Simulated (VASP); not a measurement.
These are PBEsol GGA, VASP's PBE PAW potentials (set 64) (plane waves; VASP) values and carry that method's errors.

The input files of a VASP run:

File POSCAR:
```
Re
1
    1.3746384860    -2.3809435866     0.0000000000
    1.3746384860     2.3809435866    -0.0000000000
    0.0000000000    -0.0000000000     4.4480093880
Re
2
Direct
  0.3333330000   0.6666670000   0.2500000000
  0.6666670000   0.3333330000   0.7500000000
```

**INCAR**
```
SYSTEM = Re
PREC = Accurate; ENCUT = 400; LREAL = .False.
LASPH = .True.; ICHARG = 11
EDIFF = 1E-7; NELM = 100; ALGO = Normal
LMAXMIX = 6
ISMEAR = 0; SIGMA = 0.05
GGA = PS
LWAVE = .False.; LCHARG = .False.; LORBIT = 11
```

File KPOINTS:
```
k-points along high-symmetry lines
10
Line-mode
Reciprocal
  0.000000   0.000000   0.000000 ! GAMMA
  0.000000   0.500000   0.000000 ! M

  0.000000   0.500000   0.000000 ! M
 -0.333333   0.666667   0.000000 ! K

 -0.333333   0.666667   0.000000 ! K
  0.000000   0.000000   0.000000 ! GAMMA

  0.000000   0.000000   0.000000 ! GAMMA
  0.000000   0.000000   0.500000 ! A

  0.000000   0.000000   0.500000 ! A
  0.000000   0.500000   0.500000 ! L

  0.000000   0.500000   0.500000 ! L
 -0.333333   0.666667   0.500000 ! H

 -0.333333   0.666667   0.500000 ! H
  0.000000   0.000000   0.500000 ! A

  0.000000   0.500000   0.500000 ! L
  0.000000   0.500000   0.000000 ! M

 -0.333333   0.666667   0.500000 ! H
 -0.333333   0.666667   0.000000 ! K
```

POTCAR, in this order: Re (PBE.64 set). Program: vasp_std. Read from the step before: CHGCAR.

Output of the run:

OUTCAR:
```
 ion  position               nearest neighbor table
   1  0.333  0.667  0.250-   2 2.73   2 2.73   2 2.73   2 2.73   2 2.73   2 2.73
   2  0.667  0.333  0.750-   1 2.73   1 2.73   1 2.73   1 2.73   1 2.73   1 2.73
  LATTYP: Found a hexagonal cell.
 ALAT       =     2.7492768740
 C/A-ratio  =     1.6178833897
 Subroutine PRICEL returns:
 Original cell was already a primitive cell.
 Subroutine GETGRP returns: Found 24 space group operations
The static configuration has the point symmetry D_3d.
 The point group associated with its full space group is D_6h.
The dynamic configuration has the point symmetry D_3d.
 Subroutine INISYM returns: Found 24 space group operations
   k-points           NKPTS =     90   k-points in BZ     NKDIM =     90   number of bands    NBANDS=     11
   number of dos      NEDOS =    301   number of ions     NIONS =      2
   total plane-waves  NPLWV =   9720
   dimension x,y,z NGX =    18 NGY =   18 NGZ =   30
   dimension x,y,z NGXF=    36 NGYF=   36 NGZF=   60
   ions per type =               2
   PREC   = accura    normal or accurate (medium, high low for compatibility)
   ISTART =      0    job   : 0-new  1-cont  2-samecut
   ICHARG =     11    charge: 1-file 2-atom 10-const
   ISPIN  =      1    spin polarized calculation?
   LNONCOLLINEAR =      F non collinear calculations
   LSORBIT =      F    spin-orbit coupling
   INIWAV =      1    electr: 0-lowe 1-rand  2-diag
   ENCUT  =  400.0 eV  29.40 Ry    5.42 a.u.   4.48  4.48  7.25*2*pi/ulx,y,z
   NELM   =    100;   NELMIN=  2; NELMDL= -5     # of ELM steps
   EDIFF  = 0.1E-06   stopping-criterion for ELM
   LREAL  =      F    real-space projection
   NLSPLINE    = F    spline interpolate recip. space projectors
   LMAXMIX     =    6 max onsite mixed and CHGCAR
   VOSKOWN=      0    Vosko Wilk Nusair interpolation
   EDIFFG = 0.1E-05   stopping-criterion for IOM
   NSW    =      0    number of steps for IOM
   NBLOCK =      1;   KBLOCK =      1    inner block; outer block
   IBRION =     -1    ionic relax: 0-MD 1-quasi-New 2-CG
   NFREE  =      0    steps in history (QN), initial steepest desc. (CG)
   ISIF   =      2    stress and relaxation
   ISYM   =      2    0-nonsym 1-usesym 2-fastsym
...
```

### OSZICAR
```
       N       E                     dE             d eps       ncg     rms          rms(c)
DAV:   1     0.171960389525E+02    0.17196E+02   -0.62287E+03  3811   0.140E+03
DAV:   2    -0.221274465798E+02   -0.39323E+02   -0.34333E+02  3396   0.317E+02
DAV:   3    -0.263439645325E+02   -0.42165E+01   -0.32722E+01  3585   0.141E+02
DAV:   4    -0.266106393067E+02   -0.26667E+00   -0.21420E+00  3507   0.173E+01
DAV:   5    -0.266278243864E+02   -0.17185E-01   -0.15658E-01  3478   0.334E+00
DAV:   6    -0.266286035660E+02   -0.77918E-03   -0.76943E-03  3403   0.646E-01
DAV:   7    -0.266287403705E+02   -0.13680E-03   -0.13515E-03  3400   0.144E-01
DAV:   8    -0.266287450961E+02   -0.47256E-05   -0.47135E-05  3280   0.268E-02
DAV:   9    -0.266287455189E+02   -0.42277E-06   -0.42339E-06  3146   0.827E-03
DAV:  10    -0.266287455510E+02   -0.32069E-07   -0.31499E-07  2589   0.274E-03
   1 F= -.26628746E+02 E0= -.26626787E+02  d E =-.391777E-02
```

File OUTCAR:
```
 val. band max:        7.8588896509   @ k =  -0.2963   0.5926   0.5000

 cond. band min:       7.9028760206   @ k =   0.0000   0.1111   0.0000



 k-point     1 :       0.0000    0.0000    0.0000
  band No.  band energies     occupation
      1      -2.1219      2.00000
      2       1.1258      2.00000
      3       6.2137      2.00000
      4       6.2362      2.00000
      5       6.2362      2.00000
      6       7.0845      2.00000
      7       7.0845      2.00000
      8       8.0509      0.00000
      9       8.0509      0.00000
     10       8.4645      0.00000
     11      11.2670      0.00000

 k-point     2 :       0.0000    0.0556    0.0000
  band No.  band energies     occupation
      1      -1.9931      2.00000
      2       1.2479      2.00000
      3       5.8571      2.00000
      4       6.3545      2.00000
      5       6.5493      2.00000
      6       6.9905      2.00000
      7       7.1965      2.00000
      8       7.7807      1.99705
      9       7.9493      0.07221
     10       8.1457      0.00000
     11      11.3369      0.00000

 k-point     3 :       0.0000    0.1111    0.0000
  band No.  band energies     occupation
      1      -1.6177      2.00000
      2       1.5910      2.00000
      3       5.4259      2.00000
      4       6.6785      2.00000
      5       6.7052      2.00000
      6       6.8430      2.00000
      7       6.9647      2.00000
      8       7.5274      2.00000
      9       7.6826      2.00000
     10       7.9029      0.62804
     11      11.5090      0.00000

 k-point     4 :       0.0000    0.1667    0.0000
  band No.  band energies     occupation
      1      -1.0310      2.00000
      2       2.0679      2.00000
      3       5.0051      2.00000
      4       5.8154      2.00000
      5       6.3569      2.00000
      6       7.2756      2.00000
      7       7.3272      2.00000
      8       7.4221      2.00000
      9       7.6347      2.00000
     10       8.0623      0.00000
...
```

The density is held fixed in this step, so its total energy and stress have no physical meaning. Unless said otherwise, spin-orbit coupling is left out, though it shifts the bands of the heavy elements here.

The crystal is Re in the hcp structure, a metal: the "val. band max" and "cond. band min" in the log are only the levels next to the Fermi level among the k-points of this path, not the edges of a gap. The Fermi level and occupations also come from these k-points alone, not from a uniform mesh. It was relaxed first.
